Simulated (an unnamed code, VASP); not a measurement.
# Te2Pt in two plane-wave programs, part 2 of 2

One calculation is typed for both programs; each brings its own data sets. How far apart do they land? The cell is taken from a series of runs on this material, whose earlier steps may have relaxed, scaled, displaced or heated it; both programs get it as it stands.

VASP 6.6.1 and the unnamed code.

So far: Starting point; the unnamed code: zone-centre phonons, PBE.

## 3. VASP: zone-centre phonons, PBE

Level of this step: PBE; plane waves and PAW (Pt, Te) (VASP).

The same cell, functional, mesh and smearing now go to VASP, with its own data sets.

Lines of VASP's logs that name or quote its potential files are left out.

The input, INCAR:

```
SYSTEM = Te2Pt
PREC = Accurate
ENCUT = 500
EDIFF = 1E-08
NELM = 120
ISMEAR = 1
SIGMA = 0.2
LREAL = .FALSE.
ALGO = Normal
GGA = PE
NBANDS = 17
LASPH = .TRUE.
LORBIT = 11
LWAVE = .FALSE.
LCHARG = .FALSE.
ISIF = 2
IBRION = 8
GGA_COMPAT = .FALSE.
NELMDL = -8
KPAR = 2
```

The input, POSCAR:

```
Te2Pt
1.0
    3.7864700507      0.0000000000      0.0000000000
   -1.8932350254      3.2791792546      0.0000000000
    0.0000000000      0.0000000000     31.0000000000
Pt Te
1 2
Direct
    0.3333333333      0.6666666667      0.3225806452
    0.6666666666      0.3333333334      0.3745858595
    0.6666666666      0.3333333334      0.2705754309
```

The input, KPOINTS:

```
Automatic mesh
0
Gamma
12 12 1
0 0 0
```

The projector-augmented-wave data sets are Pt and Te (PBE family, release 64).

On the command line:

```console
$ mpirun -np 2 vasp_std
```

Numbers of over 12 decimals in the logs are rounded to 6 here.

Log:

```text
[banner, memory and clock lines left out]
running    2 mpi-ranks, on    1 nodes
 distrk:  each k-point on    1 cores,    2 groups
 distr:  one band on    1 cores,    1 groups

 POSCAR found type information on POSCAR PtTe
 POSCAR found :  2 types and       3 ions
 LDA part: xc-table for (Slater+PW92), standard interpolation
 POSCAR, INCAR and KPOINTS ok, starting setup
 FFT: planning ... GRIDC
 FFT: planning ... GRID_SOFT
 FFT: planning ... GRID
 WAVECAR not read
 entering main loop
       N       E                     dE             d eps       ncg     rms          rms(c)
DAV:   1     0.158145454090E+03    0.15815E+03   -0.63698E+03   646   0.863E+02
DAV:   2     0.476292596365E+01   -0.15338E+03   -0.14459E+03  1077   0.147E+02
DAV:   3    -0.125275509030E+02   -0.17290E+02   -0.17040E+02   786   0.608E+01
DAV:   4    -0.128909859328E+02   -0.36344E+00   -0.36225E+00   925   0.103E+01
DAV:   5    -0.128969842646E+02   -0.59983E-02   -0.59979E-02  1021   0.132E+00
DAV:   6    -0.128970468138E+02   -0.62549E-04   -0.62549E-04   981   0.107E-01
DAV:   7    -0.128970496508E+02   -0.28370E-05   -0.28368E-05  1040   0.189E-02
DAV:   8    -0.128970497059E+02   -0.55145E-07   -0.55169E-07   994   0.209E-03    0.135E+01
DAV:   9    -0.126598076744E+02    0.23724E+00   -0.14750E+00   659   0.956E+00    0.826E+00
DAV:  10    -0.126998689038E+02   -0.40061E-01   -0.13454E+00   750   0.972E+00    0.269E+00
DAV:  11    -0.125462261155E+02    0.15364E+00   -0.51372E-01   699   0.615E+00    0.464E-01
DAV:  12    -0.125488823725E+02   -0.26563E-02   -0.40274E-02   815   0.119E+00    0.307E-01
DAV:  13    -0.125482285976E+02    0.65377E-03   -0.20018E-03   827   0.353E-01    0.155E-01
DAV:  14    -0.125481816938E+02    0.46904E-04   -0.13157E-04   867   0.715E-02    0.877E-02
[...]
DAV:  24    -0.125482984262E+02   -0.94478E-06   -0.39590E-08   679   0.804E-04    0.131E-03
DAV:  25    -0.125482985987E+02   -0.17252E-06   -0.81549E-09   675   0.724E-04    0.544E-04
DAV:  26    -0.125482987642E+02   -0.16551E-06   -0.77812E-09   657   0.623E-04    0.282E-04
DAV:  27    -0.125482988256E+02   -0.61401E-07   -0.25517E-10   660   0.139E-04    0.733E-05
DAV:  28    -0.125482989883E+02   -0.16263E-06   -0.26898E-09   643   0.282E-04    0.195E-04
DAV:  29    -0.125482990135E+02   -0.25290E-07    0.24494E-10   694   0.929E-05    0.108E-04
DAV:  30    -0.125482990623E+02   -0.48760E-07   -0.31563E-10   647   0.162E-04    0.381E-05
DAV:  31    -0.125482990709E+02   -0.85663E-08    0.35301E-10   676   0.295E-05
   1 F= -.12548299E+02 E0= -.12545195E+02  d E =-.931227E-02
 Linear response reoptimize wavefunctions to high precision
DAV:   1    -0.125482990842E+02   -0.13347E-07    0.33928E-10   526   0.270E-05
DAV:   2    -0.125482990842E+02    0.16371E-10    0.38207E-10   574   0.758E-06
 Linear response DOF=           4
 Linear response progress:
  Degree of freedom:   1/  4
       N       E                     dE             d eps       ncg     rms          rms(c)
RMM:   1    -0.258380082880E+00   -0.25838E+00   -0.27564E-01  4583   0.327E+00
RMM:   2    -0.253932265852E+00    0.44478E-02   -0.63768E-03  3855   0.466E-01    0.165E-01
RMM:   3    -0.254059171746E+00   -0.12691E-03   -0.28701E-04  3847   0.108E-01    0.100E-01
RMM:   4    -0.254698661453E+00   -0.63949E-03   -0.43461E-04  4001   0.117E-01    0.183E-02
RMM:   5    -0.254638139456E+00    0.60522E-04   -0.23905E-05  4011   0.306E-02    0.802E-03
RMM:   6    -0.254623761178E+00    0.14378E-04   -0.40993E-06  4087   0.107E-02    0.170E-03
RMM:   7    -0.254611458633E+00    0.12303E-04   -0.35514E-06  4212   0.467E-03    0.101E-03
RMM:   8    -0.254601463546E+00    0.99951E-05   -0.28089E-06  4185   0.145E-03    0.216E-04
RMM:   9    -0.254600026809E+00    0.14367E-05    0.65432E-08  4459   0.395E-04    0.123E-04
RMM:  10    -0.254599515755E+00    0.51105E-06   -0.21777E-07  4323   0.176E-04    0.265E-05
RMM:  11    -0.254599837172E+00   -0.32142E-06   -0.73174E-08  4587   0.504E-05    0.128E-05
RMM:  12    -0.254600038966E+00   -0.20179E-06   -0.22764E-08  4460   0.220E-05    0.441E-06
RMM:  13    -0.254600082941E+00   -0.43975E-07   -0.74281E-09  4519   0.136E-05    0.167E-06
RMM:  14    -0.254600066432E+00    0.16508E-07   -0.10201E-08  4295   0.589E-06    0.518E-07
RMM:  15    -0.254600066354E+00    0.78398E-10    0.94538E-10  3261   0.424E-06    0.262E-07
 first order change of Fermi-energy   0.11855E-03
 force on displaced ion       1 direction 1 :  -6.203  -0.000   0.000
 Linear response progress:
  Degree of freedom:   2/  4
       N       E                     dE             d eps       ncg     rms          rms(c)
RMM:   1    -0.289609476294E+00   -0.28961E+00   -0.26090E-01  1223   0.322E+00
RMM:   2    -0.284562245709E+00    0.50472E-02   -0.63920E-03  1003   0.492E-01    0.207E-01
RMM:   3    -0.284762452720E+00   -0.20021E-03   -0.71220E-04  1124   0.127E-01    0.126E-01
RMM:   4    -0.284754833281E+00    0.76194E-05   -0.41612E-04  1112   0.790E-02    0.889E-02
RMM:   5    -0.285066189087E+00   -0.31136E-03   -0.15166E-04  1128   0.631E-02    0.778E-03
RMM:   6    -0.285060301540E+00    0.58875E-05   -0.35225E-06  1119   0.116E-02    0.595E-03
RMM:   7    -0.285032190119E+00    0.28111E-04   -0.25190E-06  1119   0.857E-03    0.170E-03
RMM:   8    -0.285039462818E+00   -0.72727E-05   -0.43909E-07  1118   0.358E-03    0.904E-04
RMM:   9    -0.285035435758E+00    0.40271E-05   -0.64453E-08  1141   0.123E-03    0.389E-04
RMM:  10    -0.285035239132E+00    0.19663E-06   -0.18084E-08  1141   0.546E-04    0.124E-04
RMM:  11    -0.285035605305E+00   -0.36617E-06   -0.38670E-08  1156   0.311E-04    0.537E-05
RMM:  12    -0.285035732607E+00   -0.12730E-06   -0.20682E-07  1187   0.973E-05    0.355E-05
RMM:  13    -0.285035859286E+00   -0.12668E-06   -0.24349E-07  1231   0.175E-04    0.372E-05
RMM:  14    -0.285035826824E+00    0.32462E-07   -0.31329E-07  1190   0.608E-05    0.234E-05
RMM:  15    -0.285035803306E+00    0.23518E-07   -0.47403E-08  1232   0.773E-05    0.816E-06
RMM:  16    -0.285035794281E+00    0.90247E-08   -0.33480E-08  1196   0.212E-05    0.507E-06
 first order change of Fermi-energy  -0.12381E-03
 force on displaced ion       1 direction 3 :  -0.000   0.000  -5.126
 Linear response progress:
  Degree of freedom:   3/  4
       N       E                     dE             d eps       ncg     rms          rms(c)
RMM:   1    -0.399502551271E-01   -0.39950E-01    0.27008E-02  6186   0.103E+00
RMM:   2    -0.394861424690E-01    0.46411E-03   -0.17352E-03  4098   0.214E-01    0.739E-02
RMM:   3    -0.394017070423E-01    0.84435E-04   -0.11730E-04  4101   0.577E-02    0.469E-02
RMM:   4    -0.393287612030E-01    0.72946E-04   -0.31863E-05  4277   0.277E-02    0.142E-02
RMM:   5    -0.393119442378E-01    0.16817E-04   -0.36703E-06  4447   0.808E-03    0.434E-03
RMM:   6    -0.393103100898E-01    0.16341E-05   -0.15771E-07  4472   0.318E-03    0.206E-03
RMM:   7    -0.393099828349E-01    0.32725E-06    0.51227E-07  4476   0.119E-03    0.109E-03
RMM:   8    -0.393097169451E-01    0.26589E-06    0.42256E-07  4502   0.505E-04    0.164E-04
RMM:   9    -0.393096989709E-01    0.17974E-07    0.52637E-08  4541   0.259E-04    0.739E-05
RMM:  10    -0.393096435487E-01    0.55422E-07    0.36722E-08  4496   0.940E-05    0.134E-05
RMM:  11    -0.393096576034E-01   -0.14055E-07   -0.25950E-08  4663   0.248E-05    0.756E-06
RMM:  12    -0.393096725885E-01   -0.14985E-07   -0.27849E-09  4539   0.104E-05    0.384E-06
RMM:  13    -0.393096854162E-01   -0.12828E-07   -0.46416E-09  4462   0.798E-06    0.149E-06
RMM:  14    -0.393096841263E-01    0.12899E-08   -0.34201E-09  3984   0.364E-06    0.465E-07
 first order change of Fermi-energy   0.32176E-04
 force on displaced ion       2 direction 1 :  -3.436   0.000  -0.003
 Linear response progress:
  Degree of freedom:   4/  4
       N       E                     dE             d eps       ncg     rms          rms(c)
RMM:   1    -0.780165688238E-01   -0.78017E-01    0.37824E-02  1488   0.103E+00
RMM:   2    -0.777983907762E-01    0.21818E-03   -0.17317E-03  1048   0.229E-01    0.184E-01
RMM:   3    -0.776837866751E-01    0.11460E-03   -0.32859E-04  1129   0.828E-02    0.117E-01
RMM:   4    -0.776555148869E-01    0.28272E-04   -0.35552E-04  1151   0.724E-02    0.840E-02
RMM:   5    -0.775227254873E-01    0.13279E-03   -0.93064E-05  1139   0.408E-02    0.162E-02
RMM:   6    -0.775177575927E-01    0.49679E-05   -0.31800E-06  1125   0.968E-03    0.119E-02
RMM:   7    -0.775180834592E-01   -0.32587E-06   -0.22982E-06  1143   0.860E-03    0.350E-03
RMM:   8    -0.775161885411E-01    0.18949E-05   -0.70661E-07  1151   0.432E-03    0.910E-04
RMM:   9    -0.775168528208E-01   -0.66428E-06   -0.11037E-07  1150   0.101E-03    0.517E-04
RMM:  10    -0.775172141591E-01   -0.36134E-06   -0.76017E-08  1155   0.490E-04    0.234E-04
RMM:  11    -0.775178006450E-01   -0.58649E-06   -0.32466E-08  1172   0.243E-04    0.120E-04
RMM:  12    -0.775186271222E-01   -0.82648E-06    0.28674E-08  1186   0.228E-04    0.641E-05
RMM:  13    -0.775189424898E-01   -0.31537E-06    0.27083E-08  1197   0.976E-05    0.521E-05
RMM:  14    -0.775196395301E-01   -0.69704E-06   -0.36540E-08  1207   0.161E-04    0.344E-05
RMM:  15    -0.775197112722E-01   -0.71742E-07   -0.38302E-08  1218   0.566E-05    0.150E-05
RMM:  16    -0.775197115989E-01   -0.32665E-09   -0.93303E-08  1224   0.366E-05    0.106E-05
 first order change of Fermi-energy  -0.90447E+00
 force on displaced ion       2 direction 3 :   0.000   0.000  -5.862
 Linear response finished
```

Parts of OUTCAR (step 3):

```text
ion  position               nearest neighbor table
   1  0.333  0.667  0.323-   3 2.72   2 2.72   3 2.72   2 2.72   3 2.72   2 2.72
   2  0.667  0.333  0.375-   1 2.72   1 2.72   1 2.72   3 3.22
   3  0.667  0.333  0.271-   1 2.72   1 2.72   1 2.72   2 3.22

  LATTYP: Found a hexagonal cell.
 ALAT       =     3.7864700507
 C/A-ratio  =     8.1870448161

 Subroutine GETGRP returns: Found 12 space group operations
 (whereof  6 operations were pure point group operations)

The static configuration has the point symmetry C_3v.
 The point group associated with its full space group is D_3h.

 Found     19 irreducible k-points:

   k-points           NKPTS =     19   k-points in BZ     NKDIM =     19   number of bands    NBANDS=     17

   dimension x,y,z NGX =    28 NGY =   28 NGZ =  240
   dimension x,y,z NGXF=    56 NGYF=   56 NGZF=  480

   ENCUT  =  500.0 eV  36.75 Ry    6.06 a.u.   6.90  6.90 56.52*2*pi/ulx,y,z

   NELECT =      22.0000    total number of electrons

 k-points in reciprocal lattice and weights: Automatic mesh
   0.00000000  0.00000000  0.00000000       0.007
   0.08333333 -0.00000000  0.00000000       0.042
   0.16666667 -0.00000000  0.00000000       0.042
   0.25000000  0.00000000  0.00000000       0.042
   0.33333333  0.00000000  0.00000000       0.042
   0.41666667 -0.00000000  0.00000000       0.042
   0.50000000  0.00000000  0.00000000       0.021
   0.08333333  0.08333333  0.00000000       0.042
   0.16666667  0.08333333  0.00000000       0.083
[...]
0.33333333  0.25000000  0.00000000       0.083
   0.33333333  0.33333333  0.00000000       0.014

 average (electrostatic) potential at core
       1 -76.2019       2 -97.0276       3 -97.0276

  Total        1.1973395      1.1973395     -0.0722082     -0.0000000      0.0000000      0.0000000
  in kB        4.9838676      4.9838676     -0.3005630     -0.0000000      0.0000000      0.0000000
  external PRESSURE =       3.2223908 kB  Pullay stress =       0.0000000 kB

  energy-cutoff  :      500.00
  volume of cell :      384.91
      direct lattice vectors                 reciprocal lattice vectors
     3.786470051  0.000000000  0.000000000     0.264098220  0.152477178  0.000000000
    -1.893235025  3.279179255  0.000000000     0.000000000  0.304954357  0.000000000
     0.000000000  0.000000000 31.000000000     0.000000000  0.000000000  0.032258065

 POSITION                                       TOTAL-FORCE (eV/Angst)
 -----------------------------------------------------------------------------------
     -0.00000      2.18612     10.00000         0.000000      0.000000      0.000000
      1.89324      1.09306     11.61216         0.000000      0.000000     -0.017576
      1.89324      1.09306      8.38784         0.000000     -0.000000      0.017576
 -----------------------------------------------------------------------------------
    total drift:                                0.000000     -0.000000      0.000010

 Eigenvectors and eigenvalues of the dynamical matrix
 ----------------------------------------------------

   1 f  =    4.188491 THz    26.317067 2PiTHz  139.713032 cm-1    17.322200 meV
             X         Y         Z           dx          dy          dz
     -0.000000  2.186120 10.000000     0.000000    0.000000    0.000000
      1.893235  1.093060 11.612162     0.000000   -0.000000   -0.707107
      1.893235  1.093060  8.387838    -0.000000   -0.000000    0.707107

   2 f  =    3.703465 THz    23.269560 2PiTHz  123.534309 cm-1    15.316295 meV
             X         Y         Z           dx          dy          dz
     -0.000000  2.186120 10.000000    -0.396498    0.639806   -0.000000
      1.893235  1.093060 11.612162     0.245225   -0.395706   -0.000000
      1.893235  1.093060  8.387838     0.245225   -0.395706    0.000000

   3 f  =    3.703465 THz    23.269560 2PiTHz  123.534309 cm-1    15.316295 meV
             X         Y         Z           dx          dy          dz
     -0.000000  2.186120 10.000000     0.639806    0.396498   -0.000000
      1.893235  1.093060 11.612162    -0.395706   -0.245225    0.000000
      1.893235  1.093060  8.387838    -0.395706   -0.245225    0.000000

   4 f  =    3.366467 THz    21.152137 2PiTHz  112.293257 cm-1    13.922583 meV
             X         Y         Z           dx          dy          dz
     -0.000000  2.186120 10.000000     0.000000    0.000000    0.752750
      1.893235  1.093060 11.612162     0.000000   -0.000000   -0.465493
      1.893235  1.093060  8.387838    -0.000000   -0.000000   -0.465493

   5 f  =    2.686398 THz    16.879135 2PiTHz   89.608586 cm-1    11.110044 meV
             X         Y         Z           dx          dy          dz
     -0.000000  2.186120 10.000000     0.000000   -0.000000   -0.000000
      1.893235  1.093060 11.612162    -0.372480    0.601048   -0.000000
      1.893235  1.093060  8.387838     0.372480   -0.601048   -0.000000

   6 f  =    2.686398 THz    16.879135 2PiTHz   89.608586 cm-1    11.110044 meV
             X         Y         Z           dx          dy          dz
     -0.000000  2.186120 10.000000     0.000000   -0.000000   -0.000000
      1.893235  1.093060 11.612162     0.601048    0.372480    0.000000
      1.893235  1.093060  8.387838    -0.601048   -0.372480    0.000000

   7 f/i=    0.000427 THz     0.002682 2PiTHz    0.014239 cm-1     0.001765 meV
             X         Y         Z           dx          dy          dz
     -0.000000  2.186120 10.000000    -0.000000    0.000000    0.658306
      1.893235  1.093060 11.612162    -0.000000    0.000000    0.532275
      1.893235  1.093060  8.387838    -0.000000    0.000000    0.532275

   8 f/i=    0.000732 THz     0.004598 2PiTHz    0.024411 cm-1     0.003027 meV
             X         Y         Z           dx          dy          dz
     -0.000000  2.186120 10.000000    -0.554434   -0.355022   -0.000000
      1.893235  1.093060 11.612162    -0.448225   -0.287012   -0.000000
      1.893235  1.093060  8.387838    -0.448225   -0.287012   -0.000000

   9 f/i=    0.000732 THz     0.004598 2PiTHz    0.024411 cm-1     0.003027 meV
             X         Y         Z           dx          dy          dz
     -0.000000  2.186120 10.000000     0.355022   -0.554434    0.000000
      1.893235  1.093060 11.612162     0.287012   -0.448225    0.000000
      1.893235  1.093060  8.387838     0.287012   -0.448225    0.000000

 ELASTIC MODULI CONTR FROM IONIC RELAXATION (kBar)
 Direction    XX          YY          ZZ          XY          YZ          ZX
 --------------------------------------------------------------------------------
 XX        -186.6145   -111.5380   -172.1721      0.0000      0.0000     -0.0000
 YY        -111.5380   -186.6145   -172.1721      0.0000      0.0000     -0.0000
 ZZ        -172.1721   -172.1721   -198.8461      0.0000      0.0000     -0.0000
 XY           0.0000      0.0000      0.0000    -37.5382      0.0000      0.0000
 YZ           0.0000      0.0000      0.0000      0.0000    -73.4162      0.0000
 ZX          -0.0000     -0.0000     -0.0000      0.0000      0.0000    -74.2515
 --------------------------------------------------------------------------------
```

## 4. Differences

Known differences besides the potentials themselves: the unnamed code cuts the interaction across the vacuum, VASP repeats the sheet without a dipole correction; the data sets hold 50 valence electrons in the unnamed code (on its PAW soft_1 files) and 22 in VASP; the cutoff is 420 eV in the unnamed code and 500 eV in VASP. Total energies have different zeros and are not compared.

The two programs side by side:

```
                  quantity  unnamed  VASP  difference
optical mode 1 to 2 (cm⁻¹)    89.5   89.6     -0.11 %
     optical mode 3 (cm⁻¹)   112.6  112.3     +0.25 %
optical mode 4 to 5 (cm⁻¹)   123.6  123.5     +0.08 %
     optical mode 6 (cm⁻¹)   139.9  139.7     +0.15 %
```

Modes are paired by rising frequency, not by their patterns, so a pair may set unlike modes beside each other; they are those without the splitting of longitudinal modes. Where the cell holds vacuum, a pressure given here is an average over it and none of the material.

## 5. Outcome

```
r.m.s. difference of the optical zone-centre modes, each program's sorted by frequency (zone-centre phonons, PBE) : 0.16 cm⁻¹
```

The r.m.s. difference of the optical zone-centre modes, each program's sorted by frequency is 0.16 cm⁻¹ (zone-centre phonons, PBE). The data sets hold unlike numbers of valence electrons (50 in the unnamed code and 22 in VASP), so part of the differences may come from the potentials. How closely two codes agree says nothing of how well the functional describes the real material.

[Lines on the potential files, build, host, timing and source positions are cut from VASP's logs without a mark.]

[Logs are printed without paths, hosts, clocks, repeated set-up lines and the standing remarks that a program may print on its own settings, such as how far it seeks lower states.]

[Hosts, paths, dates, database ids (printed as entryN), source tags and the programs' standing remarks are cut or masked in the printed files.]

[VASP runs that did not converge can be left out without a line of their own.]
